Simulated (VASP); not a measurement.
# Li2ClF (R-3m) in VASP: single point with PBEsol

Aim: the single point of Li2ClF with PBEsol.

All numbers are computed with VASP 6.6.1; they aren't measurements. Logs are shortened: lines on timing, memory, paths and dates and some standing lists are left out, and cuts for length are marked.

## 1. The cell of the first run

It takes space group R-3m (No. 166, trigonal). Conventional cell: a = 3.202 Å, b = 3.202 Å, c = 15.389 Å, α = 90.00°, β = 90.00°, γ = 120.00°. Li (site symmetry 3m) has 3 F at 2.13 Å and 3 Cl at 2.38 Å within 2.8 Å. Within 2.8 Å of F (site symmetry -3m) lie 6 Li at 2.13 Å. Within 3.1 Å of Cl (site symmetry -3m) lie 6 Li at 2.38 Å.

## 2. Single point, PBEsol

Contents of INCAR:

```
PREC = Accurate
ENCUT = 520
EDIFF = 1E-6
ISMEAR = 0
SIGMA = 0.01
LREAL = F
LASPH = T
NELM = 60
ALGO = Normal
ISIF = 2
LWAVE = F
LCHARG = F
GGA = PS
NBANDS = 18
```

Contents of KPOINTS:

```
Automatic mesh
0
Gamma
  8 8 8
```

Contents of POSCAR:

```
Li2ClF
1.0
    1.6009686430      0.9243196770      5.1295011572
   -1.6009686430      0.9243196770      5.1295011572
    0.0000000000     -1.8486393541      5.1295011572
Li F Cl
2 1 1
Direct
    0.7640962512      0.7640962512      0.7640962512
    0.2359037488      0.2359037488      0.2359037488
    0.5000000000      0.5000000000      0.5000000000
    0.0000000000      0.0000000000      0.0000000000
```

Potentials or basis: VASP PAW PBE potentials, release 64 (Li_sv, F, Cl).

The run is started by

```
$ cat potpaw_PBE.64/Li_sv/POTCAR potpaw_PBE.64/F/POTCAR potpaw_PBE.64/Cl/POTCAR > POTCAR
$ mpirun -np 1 vasp_std > vasp.out
```

OUTCAR:

```text
PREC = Accurate
   ENCUT = 520
   EDIFF = 1E-6
   ISMEAR = 0
   LREAL = F
   LASPH = T
   NELM = 60
   ISIF = 2
   GGA = PS

 ion  position               nearest neighbor table
   1  0.764  0.764  0.764-   3 2.13   3 2.13   3 2.13   4 2.38   4 2.38   4 2.38
   2  0.236  0.236  0.236-   3 2.13   3 2.13   3 2.13   4 2.38   4 2.38   4 2.38
   3  0.500  0.500  0.500-   2 2.13   2 2.13   1 2.13   1 2.13   2 2.13   1 2.13
   4  0.000  0.000  0.000-   1 2.38   1 2.38   2 2.38   2 2.38   1 2.38   2 2.38

  LATTYP: Found a trigonal (rhomboedric) cell.
 ALAT       =     5.4524535379
 COS(alpha) =     0.8275704478

  Lattice vectors:

 A1 = (   1.6009686430,   0.9243196770,   5.1295011572)
 A2 = (  -1.6009686430,   0.9243196770,   5.1295011572)
 A3 = (   0.0000000000,  -1.8486393541,   5.1295011572)

Analysis of symmetry for initial positions (statically):
=====================================================================
 Subroutine PRICEL returns:
 Original cell was already a primitive cell.

 Routine SETGRP: Setting up the symmetry group for a
 trigonal (rhombohedral) supercell.

 Subroutine GETGRP returns: Found 12 space group operations
 (whereof 12 operations were pure point group operations)
 out of a pool of 12 trial point group operations.

The static configuration has the point symmetry D_3d.

Analysis of symmetry for dynamics (positions and initial velocities):
=====================================================================
 Subroutine PRICEL returns:
 Original cell was already a primitive cell.

 Routine SETGRP: Setting up the symmetry group for a
 trigonal (rhombohedral) supercell.

 Subroutine GETGRP returns: Found 12 space group operations
 (whereof 12 operations were pure point group operations)
 out of a pool of 12 trial point group operations.

The dynamic configuration has the point symmetry D_3d.

 Subroutine INISYM returns: Found 12 space group operations
 (whereof 12 operations are pure point group operations),
 and found     1 'primitive' translations

----------------------------------------------------------------------------------------

                                     Primitive cell

  volume of cell :      45.5440

  direct lattice vectors                    reciprocal lattice vectors
     1.600968643  0.924319677  5.129501157     0.312310926  0.180312797  0.064983577
    -1.600968643  0.924319677  5.129501157    -0.312310926  0.180312797  0.064983577
     0.000000000 -1.848639354  5.129501157     0.000000000 -0.360625595  0.064983577

  length of vectors
     5.452453538  5.452453538  5.452453538     0.366433739  0.366433739  0.366433739

  position of ions in fractional coordinates (direct lattice)
     0.764096251  0.764096251  0.764096251
     0.235903749  0.235903749  0.235903749
     0.500000000  0.500000000  0.500000000
     0.000000000  0.000000000  0.000000000

  ion indices of the primitive-cell ions
   primitive index   ion index
                 1           1
                 2           2
                 3           3
                 4           4

----------------------------------------------------------------------------------------

 KPOINTS: Automatic mesh

Automatic generation of k-mesh.
 Grid dimensions read from file:
 generate k-points for:    8    8    8

 Generating k-lattice:

  Cartesian coordinates                     Fractional coordinates (reciprocal lattice)
     0.039038866  0.022539100  0.008122947     0.125000000  0.000000000  0.000000000
    -0.039038866  0.022539100  0.008122947     0.000000000  0.125000000  0.000000000
     0.000000000 -0.045078199  0.008122947    -0.000000000 -0.000000000  0.125000000

  Length of vectors
     0.045804217  0.045804217  0.045804217

  Shift w.r.t. Gamma in fractional coordinates (k-lattice)
     0.000000000  0.000000000  0.000000000

 Subroutine IBZKPT returns following result:
 ===========================================

 Found     65 irreducible k-points:

 Following reciprocal coordinates:
            Coordinates               Weight
  0.000000  0.000000  0.000000      1.000000
  0.125000  0.000000  0.000000      6.000000
  0.250000  0.000000  0.000000      6.000000
  0.375000  0.000000 -0.000000      6.000000
  0.500000  0.000000  0.000000      3.000000
  0.125000  0.125000 -0.000000      6.000000
[... 16 lines left out ...]
  0.250000  0.125000  0.125000      6.000000
  0.375000  0.125000  0.125000      6.000000
 [... further k-points ...]
   k-points           NKPTS =     65   k-points in BZ     NKDIM =     65   number of bands    NBANDS=     18
   number of dos      NEDOS =    301   number of ions     NIONS =      4
   total plane-waves  NPLWV =  74088
   dimension x,y,z NGX =    42 NGY =   42 NGZ =   42
   dimension x,y,z NGXF=    84 NGYF=   84 NGZF=   84
   ions per type =               2   1   1
   NGX,Y,Z   is equivalent  to a cutoff of  12.81, 12.81, 12.81 a.u.
   NGXF,Y,Z  is equivalent  to a cutoff of  25.61, 25.61, 25.61 a.u.
 SYSTEM =  unknown system
   PREC   = accura    normal or accurate (medium, high low for compatibility)
   ISTART =      0    job   : 0-new  1-cont  2-samecut
   ICHARG =      2    charge: 1-file 2-atom 10-const
   ISPIN  =      1    spin polarized calculation?
   LNONCOLLINEAR =      F non collinear calculations
   LSORBIT =      F    spin-orbit coupling
   LASPH  =      T    aspherical Exc in radial PAW
   ENCUT  =  520.0 eV  38.22 Ry    6.18 a.u.  10.14 10.14 10.14*2*pi/ulx,y,z
   NELM   =     60;   NELMIN=  2; NELMDL= -5     # of ELM steps
   EDIFF  = 0.1E-05   stopping-criterion for ELM
   LREAL  =      F    real-space projection
   EDIFFG = 0.1E-04   stopping-criterion for IOM
   NSW    =      0    number of steps for IOM
   IBRION =     -1    ionic relax: 0-MD 1-quasi-New 2-CG
   NFREE  =      0    steps in history (QN), initial steepest desc. (CG)
   ISIF   =      2    stress and relaxation
   ISYM   =      2    0-nonsym 1-usesym 2-fastsym
   POTIM  = 0.5000    time-step for ionic-motion
   TEBEG  =    0.0;   TEEND  =   0.0 temperature during run
   PSTRESS=    0.0 pullay stress
   NELECT =      20.0000    total number of electrons
   NUPDOWN=      -1.0000    fix difference up-down
   EMIN   =  10.00;   EMAX   =-10.00  energy-range for DOS
   EFERMI =   0.00;   METHOD = LEGACY
   ISMEAR =     0;   SIGMA  =   0.01  broadening in eV -4-tet -1-fermi 0-gaus
   EFERMI_NEDOS =   21; number of points for ismear=-14 and -15
   IALGO  =     38    algorithm
   IMIX   =      4    mixing-type and parameters
     AMIX     =   0.40;   BMIX     =  1.00
     AMIX_MAG =   1.60;   BMIX_MAG =  1.00
  volume/ion in A,a.u.               =      11.39        76.84
  Fermi-wavevector in a.u.,A,eV,Ry     =   1.244346  2.351472 21.067207  1.548396
  Thomas-Fermi vector in A             =   2.378616
   LORBIT       =      0    0 simple, 1 ext, 2 COOP (PROOUT), +10 PAW based schemes
   GGA     = PS    functional components
   LHFCALC =     F    Hartree Fock is set to
   AEXX    =    0.0000 exact exchange contribution
   IVDW    =     0    specifies the selected vdW correction
   LEPSILON=     F    determine dielectric tensor
   LRPA    =     F    only Hartree local field effects (RPA)
 non-spin polarized calculation
 Gauss-broadening in eV      SIGMA  =   0.01
  energy-cutoff  :      520.00
  volume of cell :       45.54
 maximum number of plane-waves:      1245
 NGX is ok and might be reduce to    42
   NGX = 21   NGY = 21   NGZ = 21

 number of electron      19.9999999 magnetization

 Free energy of the ion-electron system (eV)
  ---------------------------------------------------
  ext. energy  EPLUGINS =         0.00000000
  ---------------------------------------------------
  free energy    TOTEN  =       -16.97638528 eV

  energy without entropy =      -16.97638528  energy(sigma->0) =      -16.97638528

 E-fermi :   2.3001     XC(G=0):  -9.7748

 val. band max:        2.1906402615   @ k =   0.0000   0.0000   0.0000
 cond. band min:       6.9828452892   @ k =   0.0000   0.0000   0.0000
 fundamental gap:      4.7922050277
 Fermi energy:         2.3000961903

 k-point     1 :       0.0000    0.0000    0.0000
  band No.  band energies     occupation
      1     -41.1534      2.00000
      2     -41.1227      2.00000
      3     -19.8093      2.00000
      4     -12.3152      2.00000
      5      -2.4943      2.00000
      6      -1.0272      2.00000
[... 10 lines left out ...]
     17      16.0650      0.00000
     18      16.5085      0.00000

 k-point     2 :       0.1250    0.0000    0.0000
  band No.  band energies     occupation
      1     -41.1507      2.00000
      2     -41.1224      2.00000
      3     -19.7896      2.00000
      4     -12.1896      2.00000
      5      -2.3939      2.00000
      6      -1.2671      2.00000
[... 10 lines left out ...]
     17      15.7555      0.00000
     18      16.6406      0.00000

 k-point     3 :       0.2500    0.0000    0.0000
  band No.  band energies     occupation
      1     -41.1438      2.00000
      2     -41.1218      2.00000
      3     -19.7412      2.00000
      4     -11.8618      2.00000
      5      -2.1186      2.00000
      6      -1.7762      2.00000
[... 10 lines left out ...]
     17      16.0151      0.00000
     18      16.9570      0.00000

 k-point     4 :       0.3750    0.0000   -0.0000
  band No.  band energies     occupation
      1     -41.1358      2.00000
      2     -41.1224      2.00000
      3     -19.6916      2.00000
      4     -11.4899      2.00000
      5      -2.2604      2.00000
      6      -1.6833      2.00000
[... 375 lines left out ...]
      4     -12.3215      2.00000
      5      -2.4012      2.00000
      6      -1.0269      2.00000
[... 10 lines left out ...]
     17      16.0984      0.00000
     18      16.5924      0.00000

 k-point    23 :       0.2500    0.1250    0.1250
  band No.  band energies     occupation
      1     -41.1501      2.00000
      2     -41.1230      2.00000
      3     -19.7889      2.00000
      4     -12.1991      2.00000
      5      -2.2458      2.00000
      6      -1.2740      2.00000
[... 10 lines left out ...]
     17      15.6796      0.00000
     18      16.6530      0.00000

 k-point    24 :       0.3750    0.1250    0.1250
  band No.  band energies     occupation
      1     -41.1432      2.00000
      2     -41.1225      2.00000
      3     -19.7405      2.00000
      4     -11.8720      2.00000
      5      -1.9463      2.00000
      6      -1.7768      2.00000
[... 10 lines left out ...]
     17      16.1441      0.00000
     18      16.5620      0.00000

 [... further k-points ...]

------------------------ aborting loop because EDIFF is reached ----------------------------------------

  FORCE on cell =-STRESS in cart. coord.  units (eV):
  Direction    XX          YY          ZZ          XY          YZ          ZX
  --------------------------------------------------------------------------------------
  -------------------------------------------------------------------------------------
  Total        0.9322885      0.9322885      0.9625970      0.0000000     -0.0000000      0.0000000
  in kB       32.7966530     32.7966530     33.8628621      0.0000000     -0.0000000      0.0000000
  external PRESSURE =      33.1520560 kB  Pullay stress =       0.0000000 kB

 VOLUME and BASIS-vectors are now :
 -----------------------------------------------------------------------------
  energy-cutoff  :      520.00
  volume of cell :       45.54
      direct lattice vectors                 reciprocal lattice vectors
     1.600968643  0.924319677  5.129501157     0.312310926  0.180312797  0.064983577
    -1.600968643  0.924319677  5.129501157    -0.312310926  0.180312797  0.064983577
     0.000000000 -1.848639354  5.129501157     0.000000000 -0.360625595  0.064983577

 POSITION                                       TOTAL-FORCE (eV/Angst)
 -----------------------------------------------------------------------------------
      0.00000     -0.00000     11.75830         0.000000     -0.000000      0.005561
      0.00000     -0.00000      3.63021         0.000000      0.000000     -0.005561
      0.00000     -0.00000      7.69425        -0.000000     -0.000000     -0.000000
      0.00000      0.00000      0.00000         0.000000     -0.000000     -0.000000
 -----------------------------------------------------------------------------------
    total drift:                                0.000000      0.000000      0.000000

  FREE ENERGIE OF THE ION-ELECTRON SYSTEM (eV)
  ---------------------------------------------------
  free  energy   TOTEN  =       -16.9763852777 eV

  energy  without entropy=      -16.9763852777  energy(sigma->0) =      -16.97638528
```

Run time: 100 s. Hardware: 1 thread of Intel Xeon Platinum 8375C at 2.90GHz (Ice Lake), shared host; peak memory 0.26 GiB.

What came out:

```yaml
Free_energy: -16.9764 eV
Largest_force: 0.006 eV/Å
Band_gap_on_the_k_mesh: 4.79 eV, direct
```

Forces in eV/Å, atoms in the order of the input:
```
Li   0.000  0.000  0.006
Li   0.000  0.000 -0.006
F    0.000  0.000  0.000
Cl   0.000  0.000  0.000
```

Levels at points of the mesh, in eV from the valence-band top:
| k point | band 7 | band 8 | band 9 | band 10 | band 11 | band 12 | band 13 | band 14 |
| --- | --- | --- | --- | --- | --- | --- | --- | --- |
| (0.00, 0.00, 0.00) | -3.22 | -1.69 | 0.00 | 0.00 | 4.79 | 8.00 | 10.82 | 10.82 |
| (0.50, 0.00, 0.00) | -3.59 | -3.57 | -2.40 | -1.04 | 8.04 | 8.22 | 9.15 | 9.19 |
| (0.50, 0.50, 0.00) | -3.62 | -2.98 | -1.62 | -0.93 | 6.32 | 8.15 | 8.93 | 10.55 |
| (0.50, 0.50, 0.50) | -3.22 | -3.13 | -0.02 | -0.02 | 6.14 | 8.30 | 10.23 | 11.48 |

Caveat: the cutoff is under 1.25 times the usual one of these potentials, so pressure, stress and relaxed cells hold a basis-set (Pulay) error; the PAW data sets were made with another functional, which shifts forces and pressure a little. As with any semilocal functional, this PBEsol gap is likely too small.
